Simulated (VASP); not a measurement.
```
CELL_PARAMETERS angstrom
      1.75617    -3.17305     0.00000
      1.75617     3.17305     0.00000
      0.00000     0.00000     5.75338
ATOMIC_POSITIONS crystal
  Ho 0.33333 0.66667 0.25000
  Ho 0.69194 0.35860 0.75000
```

The base run (VASP): PBE GGA, plane waves, VASP's PBE PAW potentials (set 64). Numerical set-up: 400 eV cut-off, 11×11×6 Γ-centred mesh, first-order Methfessel-Paxton smearing of 0.10 eV, potentials Ho_3.

The 4f electrons are frozen in the core of the lanthanide potential, so the 4f levels and their magnetism are missing.

One setting is varied; ΔE counts from the most expensive setting. The base run took about 60 core-seconds. The timings are rough (shared machines, no repeats); factors under 2 mean little.

Pressures at a finite cut-off, here 400 eV, hold a Pulay part, which wasn't tested here.

| setting | cost over the base run | electronic steps | ΔE (meV/atom) | pressure (GPa) |
|---|---|---|---|---|
| KPOINTS 1×1×1 Γ-centred mesh | about 1/20 | 12 | -1513.8 | 17.08 |
| KPOINTS 3×3×2 Γ-centred mesh | about 1/10 | 11 | 47.1 | -1.75 |
| KPOINTS 6×6×3 Γ-centred mesh | about 1/5 | 11 | -16.2 | -1.40 |
| KPOINTS 9×9×5 Γ-centred mesh | within a factor of 2 | 11 | 0.2 | -0.94 |
| base run | reference | 11 | -2.8 | -0.93 |
| KPOINTS 12×12×7 Γ-centred mesh | within a factor of 2 | 11 | 0.8 | -0.85 |
| KPOINTS 17×17×9 Γ-centred mesh | about 3 times | 11 | 0.0 | -0.87 |

Left out are runs that failed, have no time on record or changed the cell.

The crystal is elemental Ho, a metal, in the hcp structure. The cell was not relaxed at this level, it is distorted from the ideal structure.
